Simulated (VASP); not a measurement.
Input of a VASP 6.6.1 run:

File INCAR:

```
SYSTEM = Hf3SnS4
  ALGO = Fast
  EDIFF = 1E-4
  EDIFFG = -0.08
  ENCUT = 520
  GGA = PE
  IBRION = 2
  ISIF = 3
  ISMEAR = 0
  LASPH = .TRUE.
  LCHARG = .FALSE.
  LREAL = .FALSE.
  LWAVE = .FALSE.
  NELM = 60
  NSW = 24
  PREC = Normal
  SIGMA = 0.15
```

The input KPOINTS:

```
k-points
0
G
  3 3 3
  0 0 0
```

POSCAR

```
Hf3SnS4
1.0
   -3.5986563900      3.5986563900      3.5986563900
    3.5986563900     -3.5986563900      3.5986563900
    3.5986563900      3.5986563900     -3.5986563900
Hf Sn S
3 1 4
Direct
    0.5000000000      0.0000000000      0.5000000000
    0.0000000000      0.5000000000      0.5000000000
    0.5000000000      0.5000000000      0.0000000000
    0.0000000000      0.0000000000      0.0000000000
    0.0000000000      0.0000000000      0.3841757500
    0.0000000000      0.3841757500      0.0000000000
    0.3841757500      0.0000000000      0.0000000000
    0.6158242500      0.6158242500      0.6158242500
```

Potentials or basis: VASP PAW PBE potentials, release 64 (Hf_pv, Sn_d, S).

Launch:

```console
$ cat potpaw_PBE.64/Hf_pv/POTCAR potpaw_PBE.64/Sn_d/POTCAR potpaw_PBE.64/S/POTCAR > POTCAR
$ mpirun -np 1 vasp_std > vasp.out
```

Question: Estimate the space group after relaxing (to 0.05 Å).

Answer: Im-3m (No. 229).

Question: What does it give for the relaxed volume?

Answer: 17.50 Å³/atom.

Final structure:
```
Hf Sn S
1.0
    -3.27116    3.27116    3.27116
     3.27116   -3.27116    3.27116
     3.27116    3.27116   -3.27116
Hf Sn S
3 1 4
Direct
  0.50000 0.00000 0.50000
  0.00000 0.50000 0.50000
  0.50000 0.50000 0.00000
  0.00000 0.00000 0.00000
  0.00000 0.00000 0.49962
  0.00000 0.49962 0.00000
  0.49962 0.00000 0.00000
  0.50038 0.50038 0.50038
```

Caveat: the k mesh is coarse (spacing up to 0.41 Å⁻¹), so the values aren't converged; the volume moved by over 15 % at a fixed basis, so the end points are rough. The run has no spin-orbit coupling, so splittings on Hf are missing.

The PBE cell relaxation behind this (8 atoms in its input) took 3.5 min (wall time) on one MPI rank of Intel Xeon Platinum 8259CL (Skylake/Cascade Lake). The host was shared with other jobs.
